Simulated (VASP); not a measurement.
Input:

```
HgSe
1.0
    0.00000     3.04000     3.04000
    3.04000     0.00000     3.04000
    3.04000     3.04000     0.00000
Hg Se
1 1
Cartesian
  0.00000   0.00000   0.00000
  1.52000   1.52000   1.52000
```

Level of theory: r2SCAN meta-GGA, VASP's PBE PAW potentials (set 64) (plane waves; VASP 6.6.1). Numerical set-up: 400 eV cut-off, 7×7×7 Γ-centred mesh, Gaussian smearing of 0.050 eV, potentials Hg Se.

Energy and stress use the plane-wave basis of the starting cell.

Q: The ions, cell shape and volume are relaxed. Predict the relaxed structure.

A: 
```
HgSe
1.0
    0.00000     3.09438     3.09438
    3.09438     0.00000     3.09438
    3.09438     3.09438     0.00000
Hg Se
1 1
Cartesian
  0.00000   0.00000   0.00000
  1.54719   1.54719   1.54719
```
Space group F-43m (216), at a tolerance of 0.03 Å.

Q: How do energy and volume change from the first to the last step?

A: The energy (σ→0) changes by -14.2 meV/atom and the volume by +5.5 %, in 3 ionic steps.

```tsv
step	E(σ→0) (eV)	max force (eV/Å)	pressure (GPa)	volume (Å³)
1	-64.1156	0.000	3.12	56.19
2	-64.1382	0.000	-1.21	60.76
3	-64.1440	0.000	0.01	59.26
```

The compound is HgSe in the zinc blende structure. This run relaxes it. Symmetry was kept, so distortions that lower it aren't found.
